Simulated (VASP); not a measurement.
All values below come from LDA (Ceperley-Alder, Perdew-Zunger), VASP's LDA PAW potentials (set 64) (plane waves; VASP).

A VASP calculation is set up with these files.

POSCAR:
```
BaZrO3
1.0
  8.3196046882   0.0000000000   0.0000000000
  0.0000000000   8.3196046882   0.0000000000
  0.0000000000   0.0000000000   8.3196046882
Ba Zr O
8 8 24
direct
  0.0000000000   0.0000000000   0.0000000000
  0.0000000000   0.0000000000   0.5000000000
  0.0000000000   0.5000000000   0.0000000000
  0.0000000000   0.5000000000   0.5000000000
  0.5000000000   0.0000000000   0.0000000000
  0.5000000000   0.0000000000   0.5000000000
  0.5000000000   0.5000000000   0.0000000000
  0.5000000000   0.5000000000   0.5000000000
  0.2500000000   0.2500000000   0.2500000000
  0.2500000000   0.2500000000   0.7500000000
  0.2500000000   0.7500000000   0.2500000000
  0.2500000000   0.7500000000   0.7500000000
  0.7500000000   0.2500000000   0.2500000000
  0.7500000000   0.2500000000   0.7500000000
  0.7500000000   0.7500000000   0.2500000000
  0.7500000000   0.7500000000   0.7500000000
  0.2500000000   0.0000000000   0.2500000000
  0.2500000000   0.0000000000   0.7500000000
  0.2500000000   0.5000000000   0.2500000000
  0.2500000000   0.5000000000   0.7500000000
  0.7500000000   0.0000000000   0.2500000000
  0.7500000000   0.0000000000   0.7500000000
  0.7500000000   0.5000000000   0.2500000000
  0.7500000000   0.5000000000   0.7500000000
  0.0000000000   0.2500000000   0.2500000000
  0.0000000000   0.2500000000   0.7500000000
  0.0000000000   0.7500000000   0.2500000000
  0.0000000000   0.7500000000   0.7500000000
  0.5000000000   0.2500000000   0.2500000000
  0.5000000000   0.2500000000   0.7500000000
  0.5000000000   0.7500000000   0.2500000000
  0.5000000000   0.7500000000   0.7500000000
  0.2500000000   0.2500000000   0.0000000000
  0.2500000000   0.2500000000   0.5000000000
  0.2500000000   0.7500000000   0.0000000000
  0.2500000000   0.7500000000   0.5000000000
  0.7500000000   0.2500000000   0.0000000000
  0.7500000000   0.2500000000   0.5000000000
  0.7500000000   0.7500000000   0.0000000000
  0.7500000000   0.7500000000   0.5000000000
```

### INCAR
```
IBRION = 6   # finite differences
PREC = Accurate
ENCUT = 520
NELM = 100   # most electronic steps
SYSTEM = BaZrO3
ISMEAR = 0   # Gaussian
LWAVE = .False.
LASPH = .True.   # aspherical one-centre terms
LMAXMIX = 4   # l cut-off of mixed one-centre charges
LPHON_DISPERSION = .True.
ISIF = 2   # forces and stress, cell fixed
NFREE = 2
POTIM = 0.015   # step
SIGMA = 0.05   # width (eV)
ALGO = Normal   # blocked Davidson
EDIFF = 1E-7   # SCF stop (eV)
LCHARG = .False.
LREAL = .False.
NSW = 1
```

KPOINTS:
```
Automatic mesh
0
Gamma
2 2 2
0 0 0
```

**QPOINTS**
```
k-points along high-symmetry lines
13
Line-mode
Cartesian
  0.000000   0.000000   0.000000 ! GAMMA
  0.000000   0.120198   0.000000 ! X

  0.000000   0.120198   0.000000 ! X
  0.120198   0.120198   0.000000 ! M

  0.120198   0.120198   0.000000 ! M
  0.000000   0.000000   0.000000 ! GAMMA

  0.000000   0.000000   0.000000 ! GAMMA
  0.120198   0.120198   0.120198 ! R

  0.120198   0.120198   0.120198 ! R
  0.000000   0.120198   0.000000 ! X

  0.120198   0.120198   0.120198 ! R
  0.120198   0.120198   0.000000 ! M
```

POTCAR, in this order: Ba_sv Zr_sv O (LDA.64 set). Program: vasp_std.

Output of the run:

**OSZICAR**
```
...
DAV:  16    -0.365848858710E+03    0.41644E-07   -0.36228E-07  1368   0.155E-03
   1 F= -.36584886E+03 E0= -.36584886E+03  d E =-.141083E-16
 Found     4 degrees of freedom:
       N       E                     dE             d eps       ncg     rms          rms(c)
DAV:   1    -0.365847735659E+03    0.11231E-02   -0.34267E-01  2400   0.732E-01    0.118E-01
DAV:   2    -0.365848216982E+03   -0.48132E-03   -0.69660E-03  2672   0.118E-01    0.549E-02
DAV:   3    -0.365848223139E+03   -0.61572E-05   -0.46998E-04  3312   0.363E-02    0.219E-02
DAV:   4    -0.365848220130E+03    0.30093E-05   -0.20562E-05  2784   0.118E-02    0.101E-02
DAV:   5    -0.365848220063E+03    0.66484E-07   -0.68543E-06  2744   0.592E-03    0.350E-03
DAV:   6    -0.365848219964E+03    0.99488E-07   -0.11881E-06  2672   0.292E-03    0.150E-03
DAV:   7    -0.365848219989E+03   -0.24946E-07   -0.20294E-07  1944   0.103E-03
   2 F= -.36584822E+03 E0= -.36584822E+03  d E =-.858169E-16
       N       E                     dE             d eps       ncg     rms          rms(c)
DAV:   1    -0.365846742035E+03    0.14779E-02   -0.11189E+00  2424   0.121E+00    0.217E-01
DAV:   2    -0.365848215378E+03   -0.14733E-02   -0.22007E-02  2784   0.208E-01    0.100E-01
DAV:   3    -0.365848232647E+03   -0.17270E-04   -0.14658E-03  3240   0.657E-02    0.396E-02
DAV:   4    -0.365848219996E+03    0.12651E-04   -0.71316E-05  2912   0.230E-02    0.169E-02
DAV:   5    -0.365848220146E+03   -0.14983E-06   -0.22262E-05  2776   0.103E-02    0.602E-03
DAV:   6    -0.365848219904E+03    0.24142E-06   -0.37425E-06  2864   0.508E-03    0.273E-03
DAV:   7    -0.365848219991E+03   -0.86686E-07   -0.58948E-07  2488   0.171E-03
   3 F= -.36584822E+03 E0= -.36584822E+03  d E =-.135832E-15
       N       E                     dE             d eps       ncg     rms          rms(c)
DAV:   1    -0.365844140905E+03    0.40790E-02   -0.12397E+00  2328   0.249E+00    0.174E-01
DAV:   2    -0.365846708822E+03   -0.25679E-02   -0.32442E-02  2616   0.398E-01    0.123E-01
DAV:   3    -0.365846594162E+03    0.11466E-03   -0.11834E-03  3176   0.678E-02    0.704E-02
DAV:   4    -0.365846517712E+03    0.76450E-04   -0.36998E-04  2640   0.412E-02    0.272E-02
DAV:   5    -0.365846506036E+03    0.11676E-04   -0.86522E-05  3400   0.242E-02    0.982E-03
DAV:   6    -0.365846505751E+03    0.28540E-06   -0.13165E-05  2768   0.752E-03    0.454E-03
DAV:   7    -0.365846505483E+03    0.26810E-06   -0.31836E-06  2920   0.388E-03    0.234E-03
DAV:   8    -0.365846505321E+03    0.16154E-06   -0.51860E-07  2216   0.203E-03    0.565E-04
DAV:   9    -0.365846505284E+03    0.37038E-07   -0.11955E-07  1600   0.934E-04
   4 F= -.36584651E+03 E0= -.36584651E+03  d E =-.171272E-15
       N       E                     dE             d eps       ncg     rms          rms(c)
DAV:   1    -0.365840779286E+03    0.57260E-02   -0.29216E+00  2304   0.384E+00    0.274E-01
DAV:   2    -0.365847039108E+03   -0.62598E-02   -0.81932E-02  2600   0.609E-01    0.194E-01
DAV:   3    -0.365846730073E+03    0.30904E-03   -0.25338E-03  3064   0.987E-02    0.110E-01
DAV:   4    -0.365846521740E+03    0.20833E-03   -0.88078E-04  2656   0.647E-02    0.392E-02
DAV:   5    -0.365846505462E+03    0.16278E-04   -0.22940E-04  3192   0.346E-02    0.172E-02
DAV:   6    -0.365846505238E+03    0.22458E-06   -0.33079E-05  2800   0.106E-02    0.784E-03
DAV:   7    -0.365846505378E+03   -0.14013E-06   -0.61960E-06  2856   0.474E-03    0.364E-03
DAV:   8    -0.365846505242E+03    0.13609E-06   -0.91484E-07  2464   0.231E-03    0.856E-04
DAV:   9    -0.365846505251E+03   -0.94587E-08   -0.16661E-07  1776   0.861E-04
   5 F= -.36584651E+03 E0= -.36584651E+03  d E =-.866412E-16
       N       E                     dE             d eps       ncg     rms          rms(c)
DAV:   1    -0.365844977740E+03    0.15275E-02   -0.21742E+00  3072   0.357E+00    0.176E-01
DAV:   2    -0.365848726373E+03   -0.37486E-02   -0.42375E-02  3392   0.455E-01    0.111E-01
DAV:   3    -0.365848563334E+03    0.16304E-03   -0.10529E-03  4288   0.644E-02    0.619E-02
DAV:   4    -0.365848455901E+03    0.10743E-03   -0.36690E-04  3512   0.470E-02    0.156E-02
DAV:   5    -0.365848451975E+03    0.39262E-05   -0.82721E-05  3720   0.200E-02    0.103E-02
DAV:   6    -0.365848448811E+03    0.31647E-05   -0.71652E-06  3960   0.666E-03    0.689E-03
DAV:   7    -0.365848444184E+03    0.46261E-05   -0.88515E-06  3712   0.967E-03    0.272E-03
DAV:   8    -0.365848443751E+03    0.43388E-06   -0.31997E-06  3600   0.403E-03    0.134E-03
DAV:   9    -0.365848443425E+03    0.32571E-06   -0.64940E-07  3136   0.224E-03    0.905E-04
DAV:  10    -0.365848443184E+03    0.24136E-06   -0.57012E-07  3312   0.247E-03    0.302E-04
DAV:  11    -0.365848443171E+03    0.12042E-07   -0.26989E-07  2576   0.122E-03
   6 F= -.36584844E+03 E0= -.36584844E+03  d E =-.184723E-15
       N       E                     dE             d eps       ncg     rms          rms(c)
DAV:   1    -0.365846130934E+03    0.23122E-02   -0.37587E+00  3168   0.348E+00    0.233E-01
DAV:   2    -0.365849108567E+03   -0.29776E-02   -0.42818E-02  3520   0.331E-01    0.142E-01
DAV:   3    -0.365848558337E+03    0.55023E-03   -0.19467E-03  4024   0.862E-02    0.647E-02
DAV:   4    -0.365848439393E+03    0.11894E-03   -0.66493E-04  3872   0.530E-02    0.191E-02
DAV:   5    -0.365848445100E+03   -0.57073E-05   -0.94254E-05  3616   0.168E-02    0.142E-02
DAV:   6    -0.365848443875E+03    0.12254E-05   -0.64635E-06  4128   0.513E-03    0.736E-03
DAV:   7    -0.365848443138E+03    0.73734E-06   -0.22897E-06  3416   0.375E-03    0.124E-03
DAV:   8    -0.365848443172E+03   -0.33840E-07   -0.63890E-07  2960   0.147E-03
   7 F= -.36584844E+03 E0= -.36584844E+03  d E =-.390049E-15
       N       E                     dE             d eps       ncg     rms          rms(c)
DAV:   1    -0.365844969202E+03    0.34739E-02   -0.25206E+00  2336   0.285E+00    0.352E-01
DAV:   2    -0.365846920650E+03   -0.19514E-02   -0.29977E-02  2720   0.326E-01    0.255E-01
DAV:   3    -0.365846527678E+03    0.39297E-03   -0.25238E-03  3016   0.138E-01    0.740E-02
DAV:   4    -0.365846509998E+03    0.17680E-04   -0.48733E-04  2800   0.531E-02    0.257E-02
DAV:   5    -0.365846497072E+03    0.12927E-04   -0.65911E-05  2928   0.194E-02    0.119E-02
DAV:   6    -0.365846491799E+03    0.52728E-05   -0.11199E-05  2944   0.941E-03    0.629E-03
DAV:   7    -0.365846487735E+03    0.40640E-05   -0.38486E-06  2928   0.589E-03    0.268E-03
DAV:   8    -0.365846484937E+03    0.27984E-05   -0.38571E-06  2656   0.611E-03    0.146E-03
DAV:   9    -0.365846483903E+03    0.10335E-05   -0.17006E-06  2872   0.386E-03    0.117E-03
DAV:  10    -0.365846483165E+03    0.73852E-06   -0.12218E-06  2568   0.429E-03    0.650E-04
DAV:  11    -0.365846483076E+03    0.88512E-07   -0.67863E-07  2680   0.220E-03
   8 F= -.36584648E+03 E0= -.36584648E+03  d E =-.208977E-14
       N       E                     dE             d eps       ncg     rms          rms(c)
DAV:   1    -0.365843816700E+03    0.26665E-02   -0.44897E+00  2328   0.340E+00    0.708E-01
DAV:   2    -0.365847309811E+03   -0.34931E-02   -0.67245E-02  2736   0.432E-01    0.487E-01
DAV:   3    -0.365846459262E+03    0.85055E-03   -0.71138E-03  3032   0.238E-01    0.168E-01
DAV:   4    -0.365846509055E+03   -0.49793E-04   -0.13357E-03  2768   0.824E-02    0.502E-02
DAV:   5    -0.365846490339E+03    0.18716E-04   -0.15703E-04  2968   0.318E-02    0.215E-02
DAV:   6    -0.365846484357E+03    0.59823E-05   -0.27356E-05  3032   0.140E-02    0.105E-02
DAV:   7    -0.365846483109E+03    0.12485E-05   -0.54373E-06  2840   0.544E-03    0.422E-03
DAV:   8    -0.365846483084E+03    0.24163E-07   -0.18811E-06  2584   0.304E-03    0.158E-03
DAV:   9    -0.365846483077E+03    0.78726E-08   -0.11712E-07  1624   0.948E-04
   9 F= -.36584648E+03 E0= -.36584648E+03  d E =-.429220E-14
```

File OUTCAR:
```
------------------------ aborting loop because EDIFF is reached ----------------------------------------
  FORCE on cell =-STRESS in cart. coord.  units (eV):
  Direction    XX          YY          ZZ          XY          YZ          ZX
  --------------------------------------------------------------------------------------
  Total       -0.1758523     -0.1552752     -0.1758523      0.0000000      0.0000000      0.0000000
  in kB       -0.4892723     -0.4320209     -0.4892723      0.0000000      0.0000000      0.0000000
  external PRESSURE =      -0.4701885 kB  Pullay stress =       0.0000000 kB
  volume of cell :      575.85
      direct lattice vectors                 reciprocal lattice vectors
     8.319604688  0.000000000  0.000000000     0.120198019  0.000000000  0.000000000
     0.000000000  8.319604688  0.000000000     0.000000000  0.120198019  0.000000000
     0.000000000  0.000000000  8.319604688     0.000000000  0.000000000  0.120198019
 POSITION                                       TOTAL-FORCE (eV/Angst)
 -----------------------------------------------------------------------------------
      0.00000      0.00000      0.00000        -0.000113     -0.013156     -0.000113
      0.00000      0.00000      4.15980        -0.000113     -0.013156      0.000113
      0.00000      4.15980      0.00000         0.000056      0.008697      0.000056
      0.00000      4.15980      4.15980         0.000056      0.008697     -0.000056
      4.15980      0.00000      0.00000         0.000113     -0.013156     -0.000113
      4.15980      0.00000      4.15980         0.000113     -0.013156      0.000113
      4.15980      4.15980      0.00000        -0.000056      0.008697      0.000056
      4.15980      4.15980      4.15980        -0.000056      0.008697     -0.000056
      2.07990      2.07990      2.07990        -0.000000     -0.038090     -0.000000
      2.07990      2.07990      6.23970        -0.000000      0.000523     -0.000000
      2.07990      6.23970      2.07990        -0.000000     -0.050087     -0.000000
      2.07990      6.23970      6.23970        -0.000000      0.000394     -0.000000
      6.23970      2.07990      2.07990        -0.000000      0.000523     -0.000000
      6.23970      2.07990      6.23970        -0.000000      0.000189     -0.000000
      6.23970      6.23970      2.07990        -0.000000      0.000394     -0.000000
      6.23970      6.23970      6.23970        -0.000000     -0.000025     -0.000000
      2.07990     -0.01500      2.07990        -0.000000      0.316467     -0.000000
      2.07990      0.00000      6.23970        -0.000000      0.011576     -0.000000
      2.07990      4.15980      2.07990        -0.000000     -0.106989     -0.000000
      2.07990      4.15980      6.23970        -0.000000     -0.012803     -0.000000
      6.23970      0.00000      2.07990        -0.000000      0.011576     -0.000000
      6.23970      0.00000      6.23970        -0.000000      0.002896     -0.000000
      6.23970      4.15980      2.07990        -0.000000     -0.012803     -0.000000
      6.23970      4.15980      6.23970        -0.000000     -0.002900     -0.000000
      0.00000      2.07990      2.07990         0.028544     -0.013007     -0.000000
      0.00000      2.07990      6.23970         0.003079      0.000008     -0.000000
      0.00000      6.23970      2.07990        -0.029110     -0.012844     -0.000000
      0.00000      6.23970      6.23970        -0.003149      0.000093     -0.000000
      4.15980      2.07990      2.07990        -0.028544     -0.013007     -0.000000
      4.15980      2.07990      6.23970        -0.003079      0.000008     -0.000000
      4.15980      6.23970      2.07990         0.029110     -0.012844     -0.000000
      4.15980      6.23970      6.23970         0.003149      0.000093     -0.000000
      2.07990      2.07990      0.00000        -0.000000     -0.013007      0.028544
      2.07990      2.07990      4.15980        -0.000000     -0.013007     -0.028544
      2.07990      6.23970      0.00000        -0.000000     -0.012844     -0.029110
      2.07990      6.23970      4.15980        -0.000000     -0.012844      0.029110
      6.23970      2.07990      0.00000        -0.000000      0.000008      0.003079
      6.23970      2.07990      4.15980        -0.000000      0.000008     -0.003079
      6.23970      6.23970      0.00000        -0.000000      0.000093     -0.003149
      6.23970      6.23970      4.15980        -0.000000      0.000093      0.003149
 -----------------------------------------------------------------------------------
    total drift:                                0.000014     -0.000034     -0.000001
  FREE ENERGIE OF THE ION-ELECTRON SYSTEM (eV)
  ---------------------------------------------------
  free  energy   TOTEN  =      -365.8464830765 eV

  energy  without entropy=     -365.8464830765  energy(sigma->0) =     -365.84648308
```
(Selected blocks of OUTCAR.)

The cell is a supercell, built from BaZrO3 (cubic perovskite).
